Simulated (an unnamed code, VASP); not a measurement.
## Cross-check of Mg between VASP and the unnamed code

Aim: how closely do two programs agree when they are given the same cell, functional and k mesh? Of the first pair: The structure shown is frame 24 of the unnamed code's trajectory.

Calculated with the unnamed code; plane waves, with VASP 6.6.1 beside it; LDA.

## (1) The structure

The cell holds 36 atoms: 36 Mg. Its edges and angles: a = 9.627 Å, b = 9.627 Å, c = 10.422 Å, α = 90.0°, β = 90.0°, γ = 120.0°. It derives from Mg (hcp), repeated 3×3×2. As first built, before any earlier steps moved the atoms or strained the cell (in the runner's words): hcp Mg (a = 3.209 A, c = 5.211 A), 3 x 3 x 2 conventional cells; every coordinate displaced by a Gaussian of 0.03 A.

## (2) the unnamed code: dynamics, LDA

The unnamed code runs on its default PAW (the set named soft_2) files.

One frame of this run of dynamics is then solved in both programs, so the motion causes no difference.

input.yaml

```yaml
crystal:
  lattice:
    - [9.627, 0.0, 0.0]
    - [-4.8135, 8.33723, 0.0]
    - [0.0, 0.0, 10.422]
  atoms:
    - { symbol: Mg, position: [0.00011, 0.99385, 0.00108] }
    - { symbol: Mg, position: [0.10556, 0.21783, 0.24784] }
    - { symbol: Mg, position: [0.99844, 0.00386, 0.49818] }
    - { symbol: Mg, position: [0.11166, 0.21966, 0.75175] }
    - { symbol: Mg, position: [0.99591, 0.33277, 0.00224] }
    - { symbol: Mg, position: [0.11362, 0.5536, 0.25356] }
    - { symbol: Mg, position: [0.00795, 0.33456, 0.49855] }
    - { symbol: Mg, position: [0.10284, 0.55488, 0.74915] }
    - { symbol: Mg, position: [0.99995, 0.66992, 0.99559] }
    - { symbol: Mg, position: [0.11072, 0.88687, 0.24988] }
    - { symbol: Mg, position: [0.00023, 0.66276, 0.49876] }
    - { symbol: Mg, position: [0.11824, 0.89321, 0.75028] }
    - { symbol: Mg, position: [0.33913, 0.00219, 0.9932] }
    - { symbol: Mg, position: [0.44396, 0.22198, 0.25022] }
    - { symbol: Mg, position: [0.33518, 0.99656, 0.49633] }
    - { symbol: Mg, position: [0.44737, 0.22289, 0.75137] }
    - { symbol: Mg, position: [0.34051, 0.33495, 0.00311] }
    - { symbol: Mg, position: [0.44696, 0.55591, 0.24896] }
    - { symbol: Mg, position: [0.33308, 0.33421, 0.49946] }
    - { symbol: Mg, position: [0.44491, 0.55059, 0.74954] }
    - { symbol: Mg, position: [0.33438, 0.66826, 0.99833] }
    - { symbol: Mg, position: [0.44362, 0.88486, 0.24788] }
    - { symbol: Mg, position: [0.33506, 0.67097, 0.50145] }
    - { symbol: Mg, position: [0.43884, 0.8824, 0.7575] }
    - { symbol: Mg, position: [0.6669, 0.00448, 0.00615] }
    - { symbol: Mg, position: [0.77705, 0.22021, 0.25277] }
    - { symbol: Mg, position: [0.6683, 0.99815, 0.50467] }
    - { symbol: Mg, position: [0.77548, 0.22094, 0.7493] }
    - { symbol: Mg, position: [0.66589, 0.33982, 0.99973] }
    - { symbol: Mg, position: [0.77845, 0.55479, 0.25486] }
    - { symbol: Mg, position: [0.66898, 0.33673, 0.49942] }
    - { symbol: Mg, position: [0.78322, 0.55642, 0.74679] }
    - { symbol: Mg, position: [0.6684, 0.66777, 0.00549] }
    - { symbol: Mg, position: [0.77869, 0.89027, 0.25134] }
    - { symbol: Mg, position: [0.6636, 0.66651, 0.49928] }
    - { symbol: Mg, position: [0.77444, 0.88281, 0.7506] }
kpoints:
  mp_grid: { grid: [1, 1, 1] }
hamiltonian:
  xc: lda
scf:
  occupations: { method: fermi_dirac, width: 0.1 }
output:
  forces: true
  stress: true
md:
  timestep: 2.0
  n_steps: 72
  ensemble: nvt_nose_hoover
  temperature: 400
  initial_velocities: maxwell_boltzmann
  seed: 8835
```

Launch:

```bash
> dft run input.yaml --threads 8 --pin off --max-ram 15872MiB --backend cpu --events-out ev --progress --plain --runs-dir out
```

Numbers of over 12 decimals in the logs are rounded to 6 here.

Log:

```text
Warning: md: disabling space-group detection — thermal motion breaks the input geometry's symmetry, so no spatial operation reduces the k-mesh or symmetrises the density; time reversal is kept, so that k and −k are solved as one point where they differ and the mesh holds both, and exact exchange and, on two spinor components, a DFT+U term hold to it where the run has them: on two components no moment then forms, and  [...]
Warning: output.stress: scf.convergence.dr2_threshold = 3.6e-8 eV (the default of an md: trajectory) is looser than the 3.6e-9 eV advised for a printed stress (1e-10 eV for each atom of the cell: 36). What an SCF threshold leaves in a stress goes as its square root, and in the free energy as the threshold itself, and one threshold admits the most on a small cell: [figures from the program's tests cut] Set scf.converg [...]
Engine: dft, aarch64-unknown-linux-gnu
Pseudopotentials: kind: paw
Pseudopotential: Mg, paw, valence charge 10, recommended cutoff 420 eV (normal), Mg.paw
Functional definition: SPW92
  exchange = slater_x
  correlation = pw_c
Crystal: 36 atoms, lattice volume = 836.496 Å³
Basis set: ecut = 420 eV, 16349 PW (Γ)
Bands: 216, of which v1, the nominal top of the filled ones, is band 180 counted from 1 (179 counted from 0)
Symmetry: 1 space group operations
k-points: 1
Non-local potential: Mg, projectors of the file, l = 0: 3, l = 1: 2, l = 2: 1
PAW form: soft (Blöchl's): semilocal exchange-correlation on the pseudo side does not see the compensation charge
PAW frozen core: Mg, regenerated for the run's functional, and the local potential with it (the file was generated under x = pbe(κ = 0.804, μ = 0.219515), c = pbe(β = 0.066725))
PAW one-centre angular grid: Mg, 110 points (default); XC on 64 Gauss nodes
Initial density: superposition of atomic densities (neutral atoms: chi_scale 0, normalization atom), corrected by the library's trained network
Initial wavefunctions: pseudopotential atomic-orbital guess
Functional: x = slater, c = lda
SCF iter   1: F=—  HF=-68445.548836 eV  |F-HF|=—  |Δ(HF+E_count)|=         —  Δρ=7.49e-3  dr2=4.35e-1  ethr=1.77e-3  ⟨swp⟩=12.0  Hψ=979  notcnv=0
preconditioner: auto → Kerker (q_TF=auto, 2.371 Å⁻¹)  [metal: Δε(μ)=0.024 eV  Ē_g=4.240 eV  σ=0.100 eV  W_gap=0.06  n_scr=210 (ndim 8)  ℏωp=10.9 eV  f_vac=0.000  D(μ)=55.22/eV (n_scr^D=574)]
SCF iter   2: F=—  HF=-68445.379707 eV  |F-HF|=—  |Δ(HF+E_count)|=   1.69e-1  Δρ=3.76e-3  dr2=1.75e-1  ethr=1.21e-4  ⟨swp⟩=2.0  Hψ=393  notcnv=0
SCF iter   3: F=—  HF=-68445.342315 eV  |F-HF|=—  |Δ(HF+E_count)|=   3.74e-2  Δρ=1.43e-3  dr2=2.99e-2  ethr=4.86e-5  ⟨swp⟩=1.0  Hψ=216  notcnv=0
SCF iter   4: F=—  HF=-68445.336065 eV  |F-HF|=—  |Δ(HF+E_count)|=   6.25e-3  Δρ=1.80e-4  dr2=4.90e-4  ethr=8.30e-6  ⟨swp⟩=2.0  Hψ=219  notcnv=0
SCF iter   5: F=—  HF=-68445.336039 eV  |F-HF|=—  |Δ(HF+E_count)|=   2.60e-5  Δρ=3.49e-5  dr2=1.59e-5  ethr=1.36e-7  ⟨swp⟩=2.0  Hψ=252  notcnv=0
SCF iter   6: F=—  HF=-68445.336157 eV  |F-HF|=—  |Δ(HF+E_count)|=   1.18e-4  Δρ=8.89e-6  dr2=1.04e-6  ethr=4.43e-9  ⟨swp⟩=2.0  Hψ=248  notcnv=0
SCF iter   7: F=—  HF=-68445.336157 eV  |F-HF|=—  |Δ(HF+E_count)|=   1.71e-7  Δρ=2.72e-6  dr2=5.50e-8  ethr=2.90e-10  ⟨swp⟩=2.0  Hψ=405  notcnv=0
SCF iter   8: F=-68445.336157 eV  HF=-68445.336157 eV  |F-HF|=1.06e-9  |Δ(HF+E_count)|=   3.26e-8  Δρ=6.16e-7  dr2=4.32e-9  ethr=1.00e-11  ⟨swp⟩=3.0  Hψ=606  notcnv=0
SCF 1 converged in 8 iterations: F = -68445.336157 eV  dr2 = 4.32e-9
  greatest PAW one-centre occupation: 1.000 electrons in one spin orbital (limit 2), on the Mg atom at site 12 (counted from 0), in its partial waves of l = 1
md step     0: t =     0.00 fs  T =   400.0 K  F+E_penalty+E_count = -68445.33615696 eV  E_kin = 1.809640 eV  conserved = -68443.52651698 eV  P_inst = -1.5207 GPa  (8 SCF iters)
[...]
md step    46: t =    92.00 fs  T =   247.5 K  F+E_penalty+E_count = -68444.44648002 eV  E_kin = 1.119489 eV  conserved = -68443.52615156 eV  P_inst = -0.7822 GPa  (3 SCF iters)
md step    47: t =    94.00 fs  T =   255.7 K  F+E_penalty+E_count = -68444.47153105 eV  E_kin = 1.157028 eV  conserved = -68443.52615064 eV  P_inst = -0.7947 GPa  (2 SCF iters)
md step    48: t =    96.00 fs  T =   263.2 K  F+E_penalty+E_count = -68444.49302250 eV  E_kin = 1.190883 eV  conserved = -68443.52614713 eV  P_inst = -0.8051 GPa  (3 SCF iters)
md step    49: t =    98.00 fs  T =   269.9 K  F+E_penalty+E_count = -68444.51085999 eV  E_kin = 1.220888 eV  conserved = -68443.52614044 eV  P_inst = -0.8133 GPa  (2 SCF iters)
md step    50: t =   100.00 fs  T =   275.6 K  F+E_penalty+E_count = -68444.52499945 eV  E_kin = 1.246942 eV  conserved = -68443.52613214 eV  P_inst = -0.8191 GPa  (6 SCF iters)
md step    51: t =   102.00 fs  T =   280.5 K  F+E_penalty+E_count = -68444.53544492 eV  E_kin = 1.269007 eV  conserved = -68443.52612138 eV  P_inst = -0.8227 GPa  (3 SCF iters)
md step    52: t =   104.00 fs  T =   284.5 K  F+E_penalty+E_count = -68444.54224659 eV  E_kin = 1.287105 eV  conserved = -68443.52610798 eV  P_inst = -0.8239 GPa  (3 SCF iters)
[...]
md step    57: t =   114.00 fs  T =   292.3 K  F+E_penalty+E_count = -68444.52630175 eV  E_kin = 1.322519 eV  conserved = -68443.52601543 eV  P_inst = -0.7978 GPa  (2 SCF iters)
md step    58: t =   116.00 fs  T =   291.8 K  F+E_penalty+E_count = -68444.51458454 eV  E_kin = 1.320109 eV  conserved = -68443.52599357 eV  P_inst = -0.7868 GPa  (2 SCF iters)
md step    59: t =   118.00 fs  T =   290.7 K  F+E_penalty+E_count = -68444.50065788 eV  E_kin = 1.315213 eV  conserved = -68443.52597044 eV  P_inst = -0.7742 GPa  (3 SCF iters)
md step    60: t =   120.00 fs  T =   289.2 K  F+E_penalty+E_count = -68444.48484093 eV  E_kin = 1.308174 eV  conserved = -68443.52594723 eV  P_inst = -0.7602 GPa  (6 SCF iters)
md step    61: t =   122.00 fs  T =   287.2 K  F+E_penalty+E_count = -68444.46746796 eV  E_kin = 1.299354 eV  conserved = -68443.52592323 eV  P_inst = -0.7449 GPa  (3 SCF iters)
md step    62: t =   124.00 fs  T =   284.9 K  F+E_penalty+E_count = -68444.44888270 eV  E_kin = 1.289124 eV  conserved = -68443.52589887 eV  P_inst = -0.7286 GPa  (3 SCF iters)
md step    63: t =   126.00 fs  T =   282.5 K  F+E_penalty+E_count = -68444.42943260 eV  E_kin = 1.277858 eV  conserved = -68443.52587579 eV  P_inst = -0.7114 GPa  (2 SCF iters)
md step    64: t =   128.00 fs  T =   279.8 K  F+E_penalty+E_count = -68444.40946281 eV  E_kin = 1.265928 eV  conserved = -68443.52585328 eV  P_inst = -0.6935 GPa  (3 SCF iters)
md step    65: t =   130.00 fs  T =   277.1 K  F+E_penalty+E_count = -68444.38931013 eV  E_kin = 1.253699 eV  conserved = -68443.52583143 eV  P_inst = -0.6751 GPa  (2 SCF iters)
md step    66: t =   132.00 fs  T =   274.4 K  F+E_penalty+E_count = -68444.36929717 eV  E_kin = 1.241519 eV  conserved = -68443.52581097 eV  P_inst = -0.6564 GPa  (3 SCF iters)
md step    67: t =   134.00 fs  T =   271.8 K  F+E_penalty+E_count = -68444.34972703 eV  E_kin = 1.229715 eV  conserved = -68443.52579285 eV  P_inst = -0.6377 GPa  (2 SCF iters)
md step    68: t =   136.00 fs  T =   269.4 K  F+E_penalty+E_count = -68444.33087805 eV  E_kin = 1.218592 eV  conserved = -68443.52577727 eV  P_inst = -0.6190 GPa  (2 SCF iters)
md step    69: t =   138.00 fs  T =   267.1 K  F+E_penalty+E_count = -68444.31299954 eV  E_kin = 1.208424 eV  conserved = -68443.52576363 eV  P_inst = -0.6007 GPa  (3 SCF iters)
md step    70: t =   140.00 fs  T =   265.1 K  F+E_penalty+E_count = -68444.29630818 eV  E_kin = 1.199450 eV  conserved = -68443.52575268 eV  P_inst = -0.5827 GPa  (6 SCF iters)
md step    71: t =   142.00 fs  T =   263.5 K  F+E_penalty+E_count = -68444.28098505 eV  E_kin = 1.191875 eV  conserved = -68443.52574360 eV  P_inst = -0.5654 GPa  (3 SCF iters)
[...]
md step    72: t =   144.00 fs  T =   262.1 K  F+E_penalty+E_count = -68444.26717363 eV  E_kin = 1.185866 eV  conserved = -68443.52573595 eV  P_inst = -0.5487 GPa  (6 SCF iters)
SCF converged after 6 iterations
Free energy (F): -68444.267174 eV
Harris-Foulkes:  -68444.267174 eV  (|F-HF|=6.82e-9)
Internal energy: -68442.745190 eV  (E = F + TS)
E sigma→0 (E₀):  -68443.506182 eV
Entropy (-TS):   -1.521984 eV (-42.277 meV/atom)
Fermi energy:    5.702939 eV
--- Per-component energies (eV) ---
  E_band       = -12920.866216
  E_kinetic    = 2720.965446
  E_local      = -58956.940036  (includes V_loc(G=0)·N_el)
  E_nonlocal   = 3472.588070
  E_hartree    = 21098.988687
  E_xc         = -1013.850929
  E_vxc        = -1317.976937  (∫ρ·V_xc dr)
  E_paw        = -9767.644622  (= ΣΔE_a)
  E_vpaw       = -1037.478036  (= ΣTr[D̂ρ^β])
  E_aug_tail   = 0.000020  (compensation charges beyond the density's cutoff)
  E_ewald      = -26002.269083
  E_core_change = 5.417257  (= ΣΔE_core)
  E_smearing   = -1.521984  (= −TS)
  E_closure    = -0.000000  (closes the sum)
  Σ components = -68444.267174   (vs F -68444.267174, Δ=0.00e0)
--- Forces (eV/Å), atoms counted from 1 ---
  atom   1  Mg    -0.11524206    -0.42861115    -0.00284481
  atom   2  Mg    -0.16770243     0.12941664    -0.13964471
  atom   3  Mg     0.15946599    -0.10907105     0.00147848
  atom   4  Mg    -0.11379132    -0.28092899     0.31295893
  atom   5  Mg    -0.35603688    -0.01502196     0.23426909
  atom   6  Mg     0.18510660    -0.05224797     0.06123971
  atom   7  Mg     0.16188863     0.04852611    -0.27014994
  atom   8  Mg    -0.46726806     0.54568819    -0.12982496
  atom   9  Mg     0.01376356    -0.04273478     0.15368517
  atom  10  Mg    -0.08838973    -0.07387769     0.12827504
  atom  11  Mg    -0.25699039    -0.18608581     0.05048232
  atom  12  Mg    -0.15546349    -0.11887757    -0.17309160
  atom  13  Mg     0.35856720     0.12082350     0.03447921
  atom  14  Mg     0.25472742    -0.17046700    -0.10516623
  atom  15  Mg    -0.01382086     0.22728967     0.15544071
  atom  16  Mg     0.03850768     0.09632642    -0.05876461
  atom  17  Mg    -0.06280157     0.21035133     0.11405529
  atom  18  Mg    -0.21041343    -0.02090701    -0.16240127
  atom  19  Mg    -0.25284905     0.39765486    -0.01689002
  atom  20  Mg     0.02847833    -0.40357970    -0.00695423
  atom  21  Mg    -0.03059298     0.11970192     0.03346411
  atom  22  Mg     0.12235405    -0.07963188    -0.51930945
  atom  23  Mg     0.22169801    -0.22604156     0.30729466
  atom  24  Mg    -0.20941670    -0.27124901    -0.23694989
[...]
atom  29  Mg    -0.05439874    -0.18030212    -0.34694499
  atom  30  Mg     0.02935285    -0.09429250     0.19092693
  atom  31  Mg     0.17772263    -0.21457322    -0.48584258
  atom  32  Mg    -0.17071411     0.46722821     0.26104841
  atom  33  Mg     0.33026482     0.28362587     0.09879237
  atom  34  Mg    -0.12724568     0.25808868    -0.10570814
  atom  35  Mg     0.12006298     0.00248131     0.11309329
  atom  36  Mg     0.13917314     0.09752051     0.02104837
  max |Σ_I F_I| component: 1.50e-5 eV/Å
--- Stress (GPa, compression-positive) ---
       -0.794381       0.121892      -0.134717
        0.121892      -0.321044       0.079608
       -0.134717       0.079608      -0.998041
  P = ⅓ Tr σ = -0.7045 GPa (-7.045 kbar)
--- MD trajectory: 72 steps, t = 0.0 → 144.0 fs ---
  final state: T = 262.1 K   F+E_penalty+E_count = -68444.26717363 eV   E_kin = 1.185866 eV
  conserved energy: peak-to-peak 1.048e-3 eV (2.911e-5 eV/atom) over 144.0 fs
```

The job ended after 66 s (8 threads of Arm Neoverse V2, shared host).

In the SCF lines HF is the Harris–Foulkes energy and dr2 the Hartree energy of the density residual, in eV; the loop may stop once dr2 is under the threshold and the program's other checks hold. Hψ counts applications of the Hamiltonian.

## (3) VASP: single point, LDA, pair 1

The same cell, functional (in two slightly different forms), mesh and smearing now go to VASP, with its own data sets.

Lines of VASP's logs that name or quote its potential files are left out.

INCAR

```
SYSTEM = Mg
PREC = Accurate
ENCUT = 520
EDIFF = 1E-06
NELM = 120
ISMEAR = -1
SIGMA = 0.1
LREAL = Auto
ALGO = Normal
GGA = PW92
NBANDS = 64
LORBIT = 11
LWAVE = .FALSE.
LCHARG = .FALSE.
ISIF = 2
LASPH = .TRUE.
GGA_COMPAT = .FALSE.
```

POSCAR

```
Mg
1.0
    9.6270000000      0.0000000000      0.0000000000
   -4.8135000000      8.3372300000      0.0000000000
    0.0000000000      0.0000000000     10.4220000000
Mg
36
Direct
    0.9972003403      0.9880020103      0.9951544809
    0.0964168127      0.2336147617      0.2341489158
    0.9916821423      0.9970133965      0.4945403953
    0.1119452251      0.2022014506      0.7583093456
    0.9851214480      0.3259715757      0.0070427941
    0.0801706779      0.5443654547      0.2402130109
    0.0142372367      0.3372103205      0.4804835924
    0.1179858068      0.5681623273      0.7471790443
    0.0026742136      0.6349111156      0.9814622913
    0.1228840556      0.9003230090      0.2627518710
    0.9864596147      0.6592597302      0.4961235847
    0.1077136271      0.8583066558      0.7359240069
    0.3437282287      0.9898767336      0.9964306275
    0.4625136759      0.2420108357      0.2668393782
    0.3332416228      0.9934594584      0.5106025715
    0.4358317744      0.2027531926      0.7454903090
    0.3467326752      0.3639338245      0.9885530608
    0.4338988067      0.5666030564      0.2223469584
    0.3230917360      0.3371983261      0.5071579351
    0.4583379688      0.5403593280      0.7425446172
    0.3468509898      0.6882381798      0.0077048551
    0.4258134505      0.8607055341      0.2592112838
    0.3398983643      0.6681835574      0.5300422184
    0.4437346339      0.8705169463      0.7522644406
    0.6842307795      0.9960298564      0.0122049511
    0.7854883987      0.2270898128      0.2733544425
    0.6603053180      0.9891054943      0.5107464978
    0.8210205193      0.2299084948      0.7553828440
    0.6691331219      0.3258636262      0.0022548455
    0.7591983499      0.5582429656      0.2581270390
    0.6840618717      0.3603954791      0.4960084437
    0.7759934664      0.5825675914      0.7605545960
    0.6909218953      0.6983494518      0.9996929572
    0.7448155424      0.8937860656      0.2433793898
    0.6374795575      0.6548697829      0.4862310497
    0.7967990956      0.8990516035      0.7541642679
```

KPOINTS

```
Automatic mesh
0
Gamma
1 1 1
0 0 0
```

The projector-augmented-wave data sets are Mg (LDA family, release 64).

Launch:

```bash
> mpirun -np 4 vasp_gam
```

Log:

```text
[banner, memory and clock lines left out]
running    4 mpi-ranks, on    1 nodes
[...]
|                                                                             |
|               ----> ADVICE to this user running VASP <----                  |
|                                                                             |
|     You enforced a specific xc type in the INCAR file but a different       |
|     [... a line on the potential file left out ...]
|     I HOPE YOU KNOW WHAT YOU ARE DOING!                                     |
|                                                                             |

 LDA part: xc-table for (Slater(with rela. corr.)+PW92), standard interpolation
 POSCAR, INCAR and KPOINTS ok, starting setup
[...]
entering main loop
       N       E                     dE             d eps       ncg     rms          rms(c)
DAV:   1     0.163505271504E+03    0.16351E+03   -0.23910E+04   128   0.871E+02
DAV:   2    -0.338884472987E+02   -0.19739E+03   -0.17086E+03   176   0.113E+02
DAV:   3    -0.518623743060E+02   -0.17974E+02   -0.16509E+02   160   0.273E+01
DAV:   4    -0.524068307964E+02   -0.54446E+00   -0.53044E+00   152   0.494E+00
[...]
DAV:  12    -0.510522513038E+02    0.18094E-04   -0.60475E-05   152   0.183E-02    0.103E-02
DAV:  13    -0.510522480867E+02    0.32171E-05   -0.55490E-06   144   0.576E-03    0.351E-03
DAV:  14    -0.510522477373E+02    0.34937E-06   -0.70944E-07    88   0.199E-03
   1 F= -.51052248E+02 E0= -.50283786E+02  d E =-.153692E+01
```

Parts of OUTCAR (step 3):

```text
  Total       -3.3915093     -2.7036268     -7.8537172     -0.3060598     -0.1999411     -0.3888248
  in kB       -6.4959065     -5.1783750    -15.0425692     -0.5862099     -0.3829559     -0.7447332
  external PRESSURE =      -8.9056169 kB  Pullay stress =       0.0000000 kB

 POSITION                                       TOTAL-FORCE (eV/Angst)
 -----------------------------------------------------------------------------------
      4.84430      8.23720     10.37150         0.112209      0.371713      0.111294
     -0.19630      1.94770      2.44030         0.287625     -0.203388      0.140688
      4.74780      8.31233      5.15410        -0.088487      0.069680      0.106088
      0.10440      1.68580      7.90310         0.097855      0.248926     -0.169855
      7.91470      2.71770      0.07340         0.297984     -0.103968     -0.106605
     -1.84850      4.53850      2.50350         0.166854      0.175673      0.036690
     -1.48610      2.81140      5.00760        -0.171746      0.033669      0.467882
     -1.59900      4.73690      7.78710         0.196928     -0.489398     -0.074236
     -3.03040      5.29340     10.22880        -0.363723      0.435293      0.187033
     -3.15070      7.50620      2.73840        -0.014984     -0.110053     -0.220737
      6.32330      5.49640      5.17060         0.261103      0.181388     -0.008755
     -3.09450      7.15590      7.66980        -0.062890      0.572443      0.197698
     -1.45570      8.25283     10.38480        -0.195565      0.005505     -0.012219
      3.28770      2.01770      2.78100        -0.247882     -0.189934     -0.137314
[...]
-----------------------------------------------------------------------------------
    total drift:                               -0.000712      0.000108     -0.000247

  FREE ENERGIE OF THE ION-ELECTRON SYSTEM (eV)
  ---------------------------------------------------
  free  energy   TOTEN  =       -51.0522477373 eV

  energy  without entropy=      -49.5153245709  energy(sigma->0) =      -50.28378615

[... 3 further parts left out ...]
[key lines of the parts left out:]
E-fermi :   2.7595
```

The run ends at a pressure of -0.89 GPa, with forces up to 0.75 eV/Å.

(Part 1 of 2 ends here.)

[Lines on the potential files, build, host, timing and source positions are cut from VASP's logs without a mark.]

[Logs are printed without paths, hosts, clocks, repeated set-up lines and the standing remarks that a program may print on its own settings, such as how far it seeks lower states.]

[Hosts, paths, dates, database ids (printed as entryN), source tags and the programs' standing remarks are cut or masked in the printed files.]

[VASP runs that did not converge can be left out without a line of their own.]
